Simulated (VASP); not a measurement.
G0W0@PBE gap of AlP (zinc blende) on a 4×4×4 Γ-centred mesh, against NBANDS, at ENCUTGW = 200 and NOMEGA = 64; VASP with its GW potentials, 350 eV. The gap is the smallest on this mesh. Fit it as a straight line in 1/NBANDS.

```csv
NBANDS,gap (eV)
96,2.261
144,2.307
224,2.335
320,2.347
```

Fit the rows as the text says and predict the value at 448.

The intercept is 2.387 eV. The line misses the rows by up to 0.003 and gives 2.360 at 448. The run gave 2.352, -0.008 from the line. At this fixed ENCUTGW the gap levels off faster than 1/NBANDS, so the intercept is too high as an estimate of the limit in NBANDS.

Left out are failed runs, those that VASP or the mesh makes unfit, and the lowest settings.

The compound is AlP in the zinc blende structure. The cell was not relaxed at this level.
